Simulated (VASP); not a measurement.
Calculation: PBE GGA, VASP's PBE PAW potentials (set 64) (plane waves; VASP 6.6.1).

VASP input:

### INCAR
```
SYSTEM=Mg
PREC=Accurate; ENCUT=480; LREAL=.FALSE.
LASPH=.TRUE.
EDIFF=1E-7; NELM=100; ALGO=Normal
ISMEAR=1; SIGMA=0.1
GGA=PE
ISIF=2
LWAVE=.FALSE.; LCHARG=.FALSE.
```

POSCAR:
```
Mg
1
    1.6052003593    -2.8358948133     0.0000000000
    1.6052003593     2.8358948133     0.0000000000
    0.0000000000     0.0000000000     5.1135469848
Mg
2
Direct
  0.3333330000   0.6666670000   0.2500000000
  0.6666670000   0.3333330000   0.7500000000
```

**KPOINTS**
```
Automatic
0
gamma
 12 12 8
0 0 0
```

POTCAR, in this order: Mg (PBE.64 set). Program: vasp_std.

What VASP printed:

**OSZICAR**
```
       N       E                     dE             d eps       ncg     rms          rms(c)
DAV:   1    -0.261787062056E+00   -0.26179E+00   -0.12797E+03  2580   0.448E+02
DAV:   2    -0.300115035864E+01   -0.27394E+01   -0.26142E+01  3342   0.274E+01
DAV:   3    -0.302101506219E+01   -0.19865E-01   -0.19650E-01  3666   0.310E+00
DAV:   4    -0.302107801127E+01   -0.62949E-04   -0.62950E-04  3540   0.146E-01
DAV:   5    -0.302107824641E+01   -0.23514E-06   -0.23509E-06  3558   0.726E-03    0.968E-01
DAV:   6    -0.301518849735E+01    0.58897E-02   -0.62910E-04  3192   0.291E-01    0.620E-01
DAV:   7    -0.300771755861E+01    0.74709E-02   -0.24845E-03  2760   0.505E-01    0.346E-02
DAV:   8    -0.300773137813E+01   -0.13820E-04   -0.13805E-05  4122   0.331E-02    0.786E-03
DAV:   9    -0.300772996290E+01    0.14152E-05   -0.13246E-06  2994   0.810E-03    0.637E-04
DAV:  10    -0.300772970940E+01    0.25350E-06   -0.47845E-09  2274   0.662E-04    0.136E-04
DAV:  11    -0.300772968161E+01    0.27789E-07   -0.61965E-10  1668   0.228E-04
   1 F= -.30077297E+01 E0= -.30077017E+01  d E =-.839379E-04
```

OUTCAR:
```
------------------------ aborting loop because EDIFF is reached ----------------------------------------
  FORCE on cell =-STRESS in cart. coord.  units (eV):
  Direction    XX          YY          ZZ          XY          YZ          ZX
  --------------------------------------------------------------------------------------
  Total       -0.0892122     -0.3651600     -0.0895654      0.0000000      0.0000000      0.0000000
  in kB       -3.0701762    -12.5667266     -3.0823308      0.0000000      0.0000000      0.0000000
  external PRESSURE =      -6.2397445 kB  Pullay stress =       0.0000000 kB
  volume of cell :       46.56
      direct lattice vectors                 reciprocal lattice vectors
     1.605200359 -2.835894813  0.000000000     0.311487595 -0.176311194  0.000000000
     1.605200359  2.835894813  0.000000000     0.311487595  0.176311194  0.000000000
     0.000000000  0.000000000  5.113546985     0.000000000  0.000000000  0.195558974
 POSITION                                       TOTAL-FORCE (eV/Angst)
 -----------------------------------------------------------------------------------
      1.60520      0.94530      1.27839         0.000000     -0.016223      0.000000
      1.60520     -0.94530      3.83516         0.000000      0.016223      0.000000
 -----------------------------------------------------------------------------------
    total drift:                               -0.000000      0.000000     -0.000000
  FREE ENERGIE OF THE ION-ELECTRON SYSTEM (eV)
  ---------------------------------------------------
  free  energy   TOTEN  =        -3.0077296816 eV

  energy  without entropy=       -3.0076457437  energy(sigma->0) =       -3.00770170
```
(Selected blocks of OUTCAR.)

### OUTCAR
```
 val. band max:        2.4944595705   @ k =  -0.3333   0.1667   0.0000

 cond. band min:       2.5008695888   @ k =  -0.4167   0.0833   0.1250


 Fermi energy:         2.4971144982

 k-point     1 :       0.0000    0.0000    0.0000
  band No.  band energies     occupation
      1      -4.3107      2.00000
      2       1.0525      2.00000
      3       1.5893      2.00000
      4      12.8933      0.00000
      5      12.9213      0.00000
      6      13.3203      0.00000

 k-point     2 :       0.0833    0.0000    0.0000
  band No.  band energies     occupation
      1      -4.1766      2.00000
      2       1.1749      2.00000
      3       1.7193      2.00000
      4      11.0174      0.00000
      5      11.7359      0.00000
      6      12.7514      0.00000

 k-point     3 :       0.1667   -0.0000    0.0000
  band No.  band energies     occupation
      1      -3.7752      2.00000
      2       1.5424      2.00000
      3       2.1040      2.00000
      4       8.5402      0.00000
      5      10.7218      0.00000
      6      11.5836      0.00000

 k-point     4 :       0.2500   -0.0000    0.0000
  band No.  band energies     occupation
      1      -3.1098      2.00000
      2       2.1554      2.00002
      3       2.7165     -0.00814
      4       6.2508      0.00000
      5       9.9280      0.00000
      6      10.4158      0.00000

 k-point     5 :       0.3333   -0.0000    0.0000
  band No.  band energies     occupation
      1      -2.1860      2.00000
      2       3.0144     -0.00000
      3       3.2781     -0.00000
      4       4.4623     -0.00000
      5       8.9495      0.00000
      6       9.0735      0.00000

 k-point     6 :       0.4167    0.0000    0.0000
  band No.  band energies     occupation
      1      -1.0117      2.00000
      2       2.0126      2.00000
      3       4.1174     -0.00000
      4       4.9440      0.00000
      5       7.1043      0.00000
      6       7.6503      0.00000
...
```

The compound is Mg in the hcp structure. This cell was strained or had an atom moved on purpose.
